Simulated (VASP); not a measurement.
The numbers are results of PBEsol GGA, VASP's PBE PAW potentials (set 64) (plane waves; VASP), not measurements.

Gaps are without spin-orbit coupling.

| Quantity | Value |
|---|---|
| volume per atom | 16.70 Å³/atom |
| band gap (over mesh and band path) | 0.14 eV |
| smallest direct gap (over mesh and band path) | 1.09 eV |

Task: Which relaxed crystal gives these values?
A. RbBr, Fm-3m (225)
B. ZnSiP2, I-42d (122)
C. CsI, Pm-3m (221)
D. CaAlSiH, P3m1 (156)

Result: D, CaAlSiH, P3m1 (156)
